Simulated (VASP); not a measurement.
Entries from a set of simulations; values are calculated unless marked as measured.

```xyz
4
Lattice="4.439 0.000 0.000 0.000 3.290 0.000 0.000 0.000 20.240" Properties=species:S:1:pos:R:3 subject="Black phosphorene monolayer: relaxation and electronic structure" method="PBE with D3(BJ); plane waves and PAW (P) (and 1 further level or step)" program="VASP 6.6.1" settings_of_one_run="PAW datasets (P), PAW release PBE 64, 8×10×1 k-mesh, ENCUT 400 eV, ISMEAR -1, SIGMA 0.05 eV" notes="Values taken over the cell’s volume include its vacuum. Semilocal band edges put the ionisation potential too low and the gap too small." ionisation_potential_of_the_clean_slab="4.91 eV" polarisability_per_area_of_the_slab_or_monolayer="0.365 Å"
P     0.367    0.000    9.061
P     1.852    1.645    9.061
P     4.072    0.000   11.179
P     2.588    1.645   11.179
```

Wall times in the study that this comes from, which may hold more runs than are used here (VASP, PBE+D3(BJ), P, 4 atoms, k-mesh 8×10×1), all on 2 MPI ranks of AMD EPYC 9R45 (Zen 5), shared host:

| run | cutoff | runs | wall time |
| --- | --- | --- | --- |
| cell relaxation | 400 eV | 1 | 80 s |
| SCF, bands and DOS | 340 eV | 1 | 44 s |
| SCF | 340 eV | 2 | 14 to 15 s each |

[Lines on the potential files, build, host, timing and source positions are cut from VASP's logs without a mark.]

[Logs are printed without paths, hosts, clocks, repeated set-up lines and the standing remarks that a program may print on its own settings, such as how far it seeks lower states.]

[Hosts, paths, dates, database ids (printed as entryN), source tags and the programs' standing remarks are cut or masked in the printed files.]

[Runs that stopped without an error message from VASP are left out.]

[In band tables of VASP the shares of atoms and orbitals are scaled to a sum of 1 inside the atoms' spheres.]
